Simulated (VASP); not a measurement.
BaSnO$_{3}$ (cubic perovskite): the bulk modulus from VASP (plane waves, PAW) at several levels of theory. Static lattice, third-order Birch-Murnaghan fit over five volumes.

| level | bulk modulus (GPa) |
|---|---|
| LDA | 164 |
| PBE | 129 |
| PBEsol | 149 |
| SCAN | 157 |
| r2SCAN | 156 |

The cell of the LDA run:

```cif
data_BaO3Sn
_chemical_formula_sum 'Ba1 Sn1 O3'
_space_group_name_H-M_alt 'P 1'
_space_group_IT_number 1
_cell_length_a 4.09946
_cell_length_b 4.09946
_cell_length_c 4.09946
_cell_angle_alpha 90.000
_cell_angle_beta 90.000
_cell_angle_gamma 90.000
loop_
_space_group_symop_operation_xyz
  'x, y, z'
loop_
_atom_site_label
_atom_site_type_symbol
_atom_site_fract_x
_atom_site_fract_y
_atom_site_fract_z
_atom_site_occupancy
Ba1 Ba 0.00000 0.00000 0.00000 1
Sn1 Sn 0.50000 0.50000 0.50000 1
O1 O 0.50000 0.00000 0.50000 1
O2 O 0.00000 0.50000 0.50000 1
O3 O 0.50000 0.50000 0.00000 1
```

Only levels that ran to the end are used. Left out are those held back, those with too coarse a band path, GW runs whose mesh misses a band edge, hybrids' fits of cells that aren't cubic and levels without matching references; a question may draw on a part of the rest.

The compound is BaSnO3 in the cubic perovskite structure.
